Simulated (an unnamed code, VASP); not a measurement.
## Two plane-wave programs on BaPb

```xyz
2
Lattice="0.0000 3.6185 3.6185 3.6185 0.0000 3.6185 3.6185 3.6185 0.0000" Properties=species:S:1:pos:R:3 pbc="T T T"
Ba    0.0000    0.0000    0.0000
Pb    3.6185    3.6185    3.6185
```

The cell was built by a generator and needn't be a form met in nature.

Alike in both runs: task band structure; functional LDA; k mesh 5 × 5 × 5; occupations fermi-dirac, width 0.05 eV; spin-orbit coupling, no magnetisation.

```csv
,VASP,unnamed code
version,VASP 6.6.1,unnamed code
potentials or method,"VASP PAW LDA potentials, release 64 (Ba_sv, Pb_d)",unnamed-code PAW
plane-wave cutoff (eV),520,420
valence electrons in the cell,24,24
```

|  | VASP | unnamed code | unnamed code less VASP |
| --- | --- | --- | --- |
| gap on the k mesh at the Fermi level (eV) | none | none | - |
| pressure (GPa) | -2.1 | -2.2 | -0.17 |

A gap of «none» marks a metal or a gap that the smearing closes.

Caveats: the PAW data sets come from PBE, with cores solved anew for the run's functional, which leaves a small shift of forces and pressure (unnamed code).

Run times:

- unnamed code: 7.9 s of wall time on 2 threads of an AMD EPYC 9R45 (Zen 5), started by `dft run input.yaml --threads 2 --pin off --max-ram 5632MiB --backend cpu --events-out ev --progress --plain --runs-dir out`.

Each time is that of a single run on a host shared with other jobs, which can slow it. A run may also have computed things that aren't shown. The unnamed code was a development build. These times show the scale of the cost.
